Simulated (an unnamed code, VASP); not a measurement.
# GeH (H-GeGe-H chair 4 layers, AA) in two plane-wave programs, part 2 of 2

One calculation is typed for both programs; each brings its own data sets. How far apart do they land? Of the first pair: The structure shown is the start of the unnamed-code relaxation below; VASP solves that cell, so the two are compared at the walk's first step.

VASP 6.6.1 and the unnamed code.

So far: The starting structure; the unnamed code: relaxation, PBE with D3(BJ).

## 3. VASP: single point, PBE with D3(BJ), start cell, pair 1

Level of this step: PBE with D3(BJ); plane waves and PAW (H, Ge_d) (VASP).

The same cell, functional, mesh and smearing now go to VASP, with its own data sets.

Lines of VASP's logs that name or quote its potential files are left out.

Contents of INCAR:

```
SYSTEM = GeH
PREC = Accurate
ENCUT = 410
EDIFF = 1E-06
NELM = 120
ISMEAR = -1
SIGMA = 0.05
LREAL = .FALSE.
ALGO = Normal
GGA = PE
IVDW = 12
NBANDS = 76
LORBIT = 11
LWAVE = .FALSE.
LCHARG = .FALSE.
ISIF = 2
LDIPOL = .TRUE.
IDIPOL = 3
DIPOL = 0.5 0.5 0.5
LVHAR = .TRUE.
LASPH = .TRUE.
GGA_COMPAT = .FALSE.
EFERMI = MIDGAP
NELMDL = -8
KPAR = 4
```

Contents of POSCAR:

```
GeH
1.0
    3.9600000000      0.0000000000      0.0000000000
   -1.9800000000      3.4294610000      0.0000000000
    0.0000000000      0.0000000000     75.3800000000
H Ge
8 8
Direct
    0.6666667153      0.3333334305      0.3528787477
    0.3333333820      0.6666667638      0.4035553197
    0.6666667153      0.3333334305      0.4340673919
    0.3333333820      0.6666667638      0.4847439639
    0.6666667153      0.3333334305      0.5152560361
    0.3333333820      0.6666667638      0.5659326081
    0.6666667153      0.3333334305      0.5964446803
    0.3333333820      0.6666667638      0.6471212523
    0.6666667153      0.3333334305      0.3729105864
    0.3333333820      0.6666667638      0.3835234810
    0.6666667153      0.3333334305      0.4540992306
    0.3333333820      0.6666667638      0.4647121252
    0.6666667153      0.3333334305      0.5352878748
    0.3333333820      0.6666667638      0.5459007694
    0.6666667153      0.3333334305      0.6164765190
    0.3333333820      0.6666667638      0.6270894136
```

Contents of KPOINTS:

```
Automatic mesh
0
Gamma
12 12 1
0 0 0
```

PAW data sets: H and Ge_d (PBE family, release 64).

Command:

```sh
mpirun -np 4 vasp_std
```

Numbers of over 12 decimals in the logs are rounded to 6 here.

The log of the run:

```text
[banner, memory and clock lines left out]
running    4 mpi-ranks, on    1 nodes
 distrk:  each k-point on    1 cores,    4 groups
 distr:  one band on    1 cores,    1 groups

 POSCAR found type information on POSCAR H Ge
 POSCAR found :  2 types and      16 ions
 LDA part: xc-table for (Slater+PW92), standard interpolation
|                                                                             |
|           W    W    AA    RRRRR   N    N  II  N    N   GGGG   !!!           |
|           W    W   A  A   R    R  NN   N  II  NN   N  G    G  !!!           |
|           W    W  A    A  R    R  N N  N  II  N N  N  G       !!!           |
|           W WW W  AAAAAA  RRRRR   N  N N  II  N  N N  G  GGG   !            |
|           WW  WW  A    A  R   R   N   NN  II  N   NN  G    G                |
|           W    W  A    A  R    R  N    N  II  N    N   GGGG   !!!           |
|                                                                             |
|     One of the lattice vectors is very long (>50 A), but AMIN is rather     |
|     large. This can spoil convergence since charge sloshing might occur     |
|     along the long lattice vector. If problems with convergence are         |
|     observed, try to decrease AMIN to a smaller value (e.g. 0.01).          |
|     Note: This warning only applies if the self-consistency cycle is        |
|     used.                                                                   |
|                                                                             |

 POSCAR, INCAR and KPOINTS ok, starting setup
 FFT: planning ... GRIDC
 FFT: planning ... GRID_SOFT
 FFT: planning ... GRID
 WAVECAR not read
 entering main loop
       N       E                     dE             d eps       ncg     rms          rms(c)
DAV:   1     0.964798874295E+03    0.96480E+03   -0.54004E+04  3404   0.173E+03
DAV:   2     0.854711326578E+02   -0.87933E+03   -0.85242E+03  3880   0.403E+02
DAV:   3    -0.551279855792E+02   -0.14060E+03   -0.13930E+03  4032   0.173E+02
DAV:   4    -0.635051348542E+02   -0.83771E+01   -0.83489E+01  3344   0.495E+01
DAV:   5    -0.638674902310E+02   -0.36236E+00   -0.36224E+00  4156   0.976E+00
DAV:   6    -0.638763741957E+02   -0.88840E-02   -0.88837E-02  4096   0.137E+00
DAV:   7    -0.638765806284E+02   -0.20643E-03   -0.20643E-03  4148   0.213E-01
DAV:   8    -0.638765929841E+02   -0.12356E-04   -0.12355E-04  4304   0.453E-02    0.109E+01
DAV:   9    -0.621780575745E+02    0.16985E+01   -0.68125E-01  3448   0.381E+00    0.625E+00
DAV:  10    -0.613986794879E+02    0.77938E+00   -0.21718E+00  3348   0.521E+00    0.885E-01
DAV:  11    -0.614040224871E+02   -0.53430E-02   -0.30463E-01  3432   0.389E+00    0.475E-01
DAV:  12    -0.614049097810E+02   -0.88729E-03   -0.30098E-02  3424   0.161E+00    0.268E-01
DAV:  13    -0.614065483315E+02   -0.16386E-02   -0.43048E-03  3424   0.141E+00    0.117E-01
DAV:  14    -0.614070867777E+02   -0.53845E-03   -0.28068E-03  3284   0.878E-01    0.573E-02
[...]
DAV:  22    -0.614080404734E+02   -0.56686E-04   -0.24424E-06  2536   0.329E-02    0.298E-03
DAV:  23    -0.614081169769E+02   -0.76504E-04   -0.13400E-06  2340   0.212E-02    0.125E-03
DAV:  24    -0.614081627284E+02   -0.45751E-04   -0.24647E-06  2700   0.127E-02    0.130E-03
DAV:  25    -0.614081827676E+02   -0.20039E-04   -0.63967E-07  2204   0.836E-03    0.761E-04
DAV:  26    -0.614082049079E+02   -0.22140E-04   -0.49044E-07  2212   0.308E-03    0.890E-04
DAV:  27    -0.614082135723E+02   -0.86644E-05   -0.16510E-07  2252   0.752E-03    0.558E-04
DAV:  28    -0.614082171840E+02   -0.36117E-05   -0.95226E-08  2196   0.289E-03    0.217E-04
DAV:  29    -0.614082179725E+02   -0.78846E-06   -0.39571E-08  2128   0.212E-03
   1 F= -.63062872E+02 E0= -.63062872E+02  d E =-.954778E-07
```

OUTCAR, selected parts (step 3):

```text
ion  position               nearest neighbor table
   1  0.667  0.333  0.353-   9 1.51
   2  0.333  0.667  0.404-  10 1.51
   3  0.667  0.333  0.434-  11 1.51
   4  0.333  0.667  0.485-  12 1.51
   5  0.667  0.333  0.515-  13 1.51
   6  0.333  0.667  0.566-  14 1.51
   7  0.667  0.333  0.596-  15 1.51
   8  0.333  0.667  0.647-  16 1.51
   9  0.667  0.333  0.373-   1 1.51  10 2.42  10 2.42  10 2.42
  10  0.333  0.667  0.384-   2 1.51   9 2.42   9 2.42   9 2.42
  11  0.667  0.333  0.454-   3 1.51  12 2.42  12 2.42  12 2.42
  12  0.333  0.667  0.465-   4 1.51  11 2.42  11 2.42  11 2.42
  13  0.667  0.333  0.535-   5 1.51  14 2.42  14 2.42  14 2.42
  14  0.333  0.667  0.546-   6 1.51  13 2.42  13 2.42  13 2.42
  15  0.667  0.333  0.616-   7 1.51  16 2.42  16 2.42  16 2.42
  16  0.333  0.667  0.627-   8 1.51  15 2.42  15 2.42  15 2.42

  LATTYP: Found a hexagonal cell.
 ALAT       =     3.9600000000
 C/A-ratio  =    19.0353535354

 Subroutine GETGRP returns: Found 12 space group operations
 (whereof 12 operations were pure point group operations)

The static configuration has the point symmetry D_3d.

 Found     19 irreducible k-points:

   k-points           NKPTS =     19   k-points in BZ     NKDIM =     19   number of bands    NBANDS=     76

   dimension x,y,z NGX =    28 NGY =   28 NGZ =  500
   dimension x,y,z NGXF=    56 NGYF=   56 NGZF= 1000

   ENCUT  =  410.0 eV  30.13 Ry    5.49 a.u.   6.54  6.54124.45*2*pi/ulx,y,z

   NELECT =     120.0000    total number of electrons

 k-points in reciprocal lattice and weights: Automatic mesh
   0.00000000  0.00000000  0.00000000       0.007
   0.08333333  0.00000000  0.00000000       0.042
   0.16666667  0.00000000  0.00000000       0.042
   0.25000000  0.00000000  0.00000000       0.042
   0.33333333  0.00000000  0.00000000       0.042
   0.41666667  0.00000000  0.00000000       0.042
   0.50000000  0.00000000  0.00000000       0.021
   0.08333333  0.08333333  0.00000000       0.042
   0.16666667  0.08333333  0.00000000       0.083
[...]
0.33333333  0.25000000  0.00000000       0.083
   0.33333333  0.33333333  0.00000000       0.014

 dipolmoment           0.000000      0.000000     -0.000000 electrons x Angstroem

 average (electrostatic) potential at core
       1 -39.7278       2 -39.7284       3 -39.7287       4 -39.7287       5 -39.7287
       6 -39.7287       7 -39.7284       8 -39.7278       9 -81.5243      10 -81.5241
      11 -81.5244      12 -81.5244      13 -81.5244      14 -81.5244      15 -81.5241
      16 -81.5243

 E-fermi :  -2.1217

 k-point     1 :       0.0000    0.0000    0.0000
  band No.  band energies     occupation
    ...
     56      -2.8460      2.00000
     57      -2.8431      2.00000
     58      -2.8431      2.00000
     59      -2.8409      2.00000
     60      -2.8409      2.00000
     61      -1.4941      0.00001
     62      -1.4218      0.00000
     63      -1.3462      0.00000
     64      -1.2975      0.00000
     65       0.6564      0.00000
    ...

 k-point     2 :       0.0833    0.0000    0.0000
  band No.  band energies     occupation
    ...
     56      -3.6837      2.00000
     57      -3.0211      2.00000
     58      -3.0183      2.00000
     59      -3.0151      2.00000
     60      -3.0127      2.00000
     61      -0.7189      0.00000
     62      -0.6627      0.00000
     63      -0.6045      0.00000
     64      -0.5680      0.00000
     65       0.7311      0.00000
    ...

 k-point     3 :       0.1667    0.0000    0.0000
  band No.  band energies     occupation
    ...
     56      -4.8691      2.00000
     57      -3.4125      2.00000
     58      -3.4094      2.00000
     59      -3.4058      2.00000
     60      -3.4031      2.00000
     61      -0.3590      0.00000
     62      -0.3067      0.00000
     63      -0.2388      0.00000
     64      -0.1761      0.00000
     65       0.8561      0.00000
    ...

 Edisp (eV)   -1.65465

  Total       2.65048     2.65048     4.74224     0.00000    -0.00000     0.00000
  in kB       4.14819     4.14819     7.42194     0.00000    -0.00000     0.00000
  external pressure =        5.24 kB  Pullay stress =        0.00 kB

  energy-cutoff  :      410.00
  volume of cell :     1023.71
      direct lattice vectors                 reciprocal lattice vectors
     3.960000000  0.000000000  0.000000000     0.252525253  0.145795505  0.000000000
    -1.980000000  3.429461000  0.000000000     0.000000000  0.291591011  0.000000000
     0.000000000  0.000000000 75.380000000     0.000000000  0.000000000  0.013266118

 POSITION                                       TOTAL-FORCE (eV/Angst)
 -----------------------------------------------------------------------------------
      1.98000      1.14315     26.60000         0.000000      0.000000     -0.571539
      0.00000      2.28631     30.42000        -0.000000      0.000000      0.589174
      1.98000      1.14315     32.72000         0.000000     -0.000000     -0.588798
      0.00000      2.28631     36.54000         0.000000     -0.000000      0.588990
      1.98000      1.14315     38.84000        -0.000000      0.000000     -0.588990
      0.00000      2.28631     42.66000         0.000000      0.000000      0.588798
      1.98000      1.14315     44.96000         0.000000     -0.000000     -0.589174
      0.00000      2.28631     48.78000        -0.000000     -0.000000      0.571539
      1.98000      1.14315     28.11000        -0.000000     -0.000000      0.725744
      0.00000      2.28631     28.91000        -0.000000     -0.000000     -0.680996
      1.98000      1.14315     34.23000        -0.000000      0.000000      0.694588
      0.00000      2.28631     35.03000         0.000000     -0.000000     -0.693559
      1.98000      1.14315     40.35000        -0.000000      0.000000      0.693559
      0.00000      2.28631     41.15000         0.000000     -0.000000     -0.694588
      1.98000      1.14315     46.47000         0.000000      0.000000      0.680996
      0.00000      2.28631     47.27000        -0.000000     -0.000000     -0.725744
 -----------------------------------------------------------------------------------
    total drift:                               -0.000001     -0.001565      0.000000

  FREE ENERGIE OF THE ION-ELECTRON SYSTEM (eV)
  ---------------------------------------------------
  free  energy   TOTEN  =       -63.0628720780 eV

  energy  without entropy=      -63.0628719825  energy(sigma->0) =      -63.06287203

 vacuum level on the upper side and lower side of the slab         1.716         1.716

 total charge
# of ion       s       p       d       tot
------------------------------------------
    1        0.553   0.014   0.000   0.567
    2        0.553   0.014   0.000   0.567
    3        0.553   0.014   0.000   0.567
    4        0.553   0.014   0.000   0.567
    5        0.553   0.014   0.000   0.567
    6        0.553   0.014   0.000   0.567
    7        0.553   0.014   0.000   0.567
    8        0.553   0.014   0.000   0.567
    9        1.101   1.384  10.041  12.526
   10        1.101   1.384  10.041  12.526
   11        1.101   1.384  10.041  12.526
   12        1.101   1.384  10.041  12.526
   13        1.101   1.384  10.041  12.526
   14        1.101   1.384  10.041  12.526
   15        1.101   1.384  10.041  12.526
   16        1.101   1.384  10.041  12.526
--------------------------------------------------
tot         13.229  11.186  80.326 104.741

[... 3 further parts left out ...]
```

## 4. Differences

Known differences besides the potentials themselves: the unnamed code cuts the interaction across the vacuum, VASP repeats the sheet with a dipole correction (LDIPOL); the cutoff is 420 eV in the unnamed code and 410 eV in VASP. Total energies have different zeros and are not compared.

Forces on 10 of the 16 atoms, those with the largest forces and the largest differences (eV/Å; atoms numbered as in POSCAR):

```tsv
atom	unnamed code x, y, z	VASP x, y, z
H3	0.000, 0.000, -0.614	0.000, 0.000, -0.589
H5	0.000, 0.000, -0.614	0.000, 0.000, -0.589
H6	0.000, 0.000, 0.614	0.000, 0.000, 0.589
Ge9	0.000, 0.000, 0.744	0.000, 0.000, 0.726
Ge11	0.000, 0.000, 0.718	0.000, 0.000, 0.695
Ge12	0.000, 0.000, -0.717	0.000, 0.000, -0.694
Ge13	0.000, 0.000, 0.717	0.000, 0.000, 0.694
Ge14	0.000, 0.000, -0.718	0.000, 0.000, -0.695
Ge15	0.000, 0.000, 0.701	0.000, 0.000, 0.681
Ge16	0.000, 0.000, -0.744	0.000, 0.000, -0.726
```

The forces differ by 13 meV/Å r.m.s., which is 3.6 % of the r.m.s. force of 0.372 eV/Å (both taken over all components). Where the cell holds vacuum, a pressure given here is an average over it and none of the material.

## 5. The unnamed code: relaxation, PBE with D3(BJ)

This run makes the geometry at which the two programs are then compared.

The structure compared here is the end of the unnamed-code relaxation.

This is the run of step 2 again, met here at its other cell.

## 6. VASP: single point, PBE with D3(BJ), relaxed cell, pair 2

The same cell, functional, mesh and smearing now go to VASP, with its own data sets.

INCAR is that of step 3.

Contents of POSCAR:

```
GeH
1.0
    4.0480497143      0.0000000000      0.0000000000
   -2.0240248572      3.5057138884      0.0000000000
    0.0000000000      0.0000000000     75.3800000031
H Ge
8 8
Direct
    0.6666666666      0.3333333332      0.3785002071
    0.3333333332      0.6666666666      0.4293415605
    0.6666666666      0.3333333332      0.4427047370
    0.3333333332      0.6666666666      0.4934283855
    0.6666666666      0.3333333332      0.5065716145
    0.3333333332      0.6666666666      0.5572952630
    0.6666666666      0.3333333332      0.5706584395
    0.3333333332      0.6666666666      0.6214997929
    0.6666666666      0.3333333332      0.3990706788
    0.3333333332      0.6666666666      0.4088218082
    0.6666666666      0.3333333332      0.4632279679
    0.3333333332      0.6666666666      0.4729069433
    0.6666666666      0.3333333332      0.5270930567
    0.3333333332      0.6666666666      0.5367720321
    0.6666666666      0.3333333332      0.5911781918
    0.3333333332      0.6666666666      0.6009293212
```

KPOINTS is that of step 3.

Command:

```sh
mpirun -np 4 vasp_std
```

The log of the run:

```text
[banner, memory and clock lines left out]
running    4 mpi-ranks, on    1 nodes
[...]
LDA part: xc-table for (Slater+PW92), standard interpolation
 [... a notice as in an earlier step ...]

 POSCAR, INCAR and KPOINTS ok, starting setup
[...]
entering main loop
       N       E                     dE             d eps       ncg     rms          rms(c)
DAV:   1     0.945462814146E+03    0.94546E+03   -0.53750E+04  3352   0.169E+03
DAV:   2     0.807951361429E+02   -0.86467E+03   -0.83799E+03  3880   0.388E+02
DAV:   3    -0.551800225433E+02   -0.13598E+03   -0.13521E+03  4012   0.171E+02
DAV:   4    -0.632205321565E+02   -0.80405E+01   -0.80118E+01  3356   0.488E+01
[...]
DAV:  27    -0.614987458217E+02   -0.18227E-05   -0.53305E-08  2196   0.490E-03    0.401E-04
DAV:  28    -0.614987484840E+02   -0.26623E-05   -0.54183E-08  2104   0.419E-03    0.148E-04
DAV:  29    -0.614987492067E+02   -0.72269E-06   -0.29022E-08  2080   0.281E-03
   1 F= -.63442637E+02 E0= -.63442635E+02  d E =-.467877E-05
```

From OUTCAR (step 6):

```text
 Edisp (eV)   -1.94389

  Total      -0.84665    -0.84665    -1.07729     0.00000     0.00000    -0.00000
  in kB      -1.26805    -1.26805    -1.61349     0.00000     0.00000    -0.00000
  external pressure =       -1.38 kB  Pullay stress =        0.00 kB

 POSITION                                       TOTAL-FORCE (eV/Angst)
 -----------------------------------------------------------------------------------
      2.02402      1.16857     28.53135        -0.000000      0.000000      0.020415
     -0.00000      2.33714     32.36377        -0.000000      0.000000     -0.021236
      2.02402      1.16857     33.37108         0.000000      0.000000      0.021172
     -0.00000      2.33714     37.19463         0.000000     -0.000000     -0.021203
      2.02402      1.16857     38.18537        -0.000000      0.000000      0.021203
     -0.00000      2.33714     42.00892        -0.000000     -0.000000     -0.021172
      2.02402      1.16857     43.01623         0.000000      0.000000      0.021236
     -0.00000      2.33714     46.84865        -0.000000      0.000000     -0.020415
      2.02402      1.16857     30.08195        -0.000000     -0.000000     -0.020733
     -0.00000      2.33714     30.81699        -0.000000      0.000000      0.021846
      2.02402      1.16857     34.91812         0.000000     -0.000000     -0.022591
     -0.00000      2.33714     35.64773        -0.000000     -0.000000      0.021848
      2.02402      1.16857     39.73227        -0.000000     -0.000000     -0.021848
     -0.00000      2.33714     40.46188         0.000000      0.000000      0.022591
      2.02402      1.16857     44.56301         0.000000     -0.000000     -0.021846
     -0.00000      2.33714     45.29805         0.000000      0.000000      0.020733
 -----------------------------------------------------------------------------------
    total drift:                                0.000001      0.000002     -0.000000

  FREE ENERGIE OF THE ION-ELECTRON SYSTEM (eV)
  ---------------------------------------------------
  free  energy   TOTEN  =       -63.4426373554 eV

  energy  without entropy=      -63.4426326767  energy(sigma->0) =      -63.44263502

[... 1 part as in an earlier step ...]

[... 2 further parts left out ...]
[key lines of the parts left out:]
E-fermi :  -2.7377
```

## 7. Side by side

Both answers:

```tsv
quantity	unnamed code	VASP	difference
gap on the k mesh (eV)	0.876	0.883	-0.007
```

The largest component of a force difference here is 22 meV/Å. A gap on the mesh is an upper bound, since the band edges may lie between its points. Where the cell holds vacuum, a pressure given here is an average over it and none of the material.

## 8. Outcome

* r.m.s. force difference (single point, PBE with D3(BJ), start cell, pair 1): 3.6 % of the r.m.s. force
* difference in gap on the k mesh (single point, PBE with D3(BJ), relaxed cell, pair 2): -0.0068 eV
* r.m.s. force difference (single point, PBE with D3(BJ), relaxed cell, pair 2): 12 meV/Å

**Reading.** The r.m.s. force difference is 3.6 % of the r.m.s. force (single point, PBE with D3(BJ), start cell, pair 1), beyond the 3 % picked in this series as the mark of a large difference. What causes the difference of the single point, PBE with D3(BJ), start cell, pair 1 pair stays open here. How closely two codes agree says nothing of how well the functional describes the real material.

[Lines on the potential files, build, host, timing and source positions are cut from VASP's logs without a mark.]

[Logs are printed without paths, hosts, clocks, repeated set-up lines and the standing remarks that a program may print on its own settings, such as how far it seeks lower states.]

[Hosts, paths, dates, database ids (printed as entryN), source tags and the programs' standing remarks are cut or masked in the printed files.]

[VASP runs that did not converge can be left out without a line of their own.]
